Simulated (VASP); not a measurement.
Given:

```yaml
crystal:
  lattice:
    - [2.84983, 0.00000, 0.00000]
    - [0.00000, 2.84983, 0.00000]
    - [0.00000, 0.00000, 2.84983]
  atoms:
    - { symbol: Al, position: [0.50000, 0.50000, 0.50000] }
    - { symbol: Co, position: [0.00000, 0.00000, 0.05263] }
```

These are PBE GGA, VASP's PBE PAW potentials (set 64) (plane waves; VASP 6.6.1) values and carry that method's errors. Numerical set-up: 480 eV cut-off, 12×12×12 Γ-centred mesh, first-order Methfessel-Paxton smearing of 0.10 eV, potentials Al Co.

**Question.** Which forces act on the atoms, in eV/Å?

**Answer.** 
```csv
atom,Fx,Fy,Fz
Al1,0.000,0.000,1.097
Co2,0.000,0.000,-1.097
```

**Question.** Give the stress tensor in GPa (positive for a compressed cell).

**Answer.** 
```
2.41  0.00  0.00
0.00  2.41  0.00
0.00  0.00  1.14
```
The pressure is its mean diagonal, 1.99 GPa.

The compound is CoAl in the CsCl type structure. This cell was strained or had an atom moved on purpose. The run is not spin-polarised, so no magnetic state was tried.
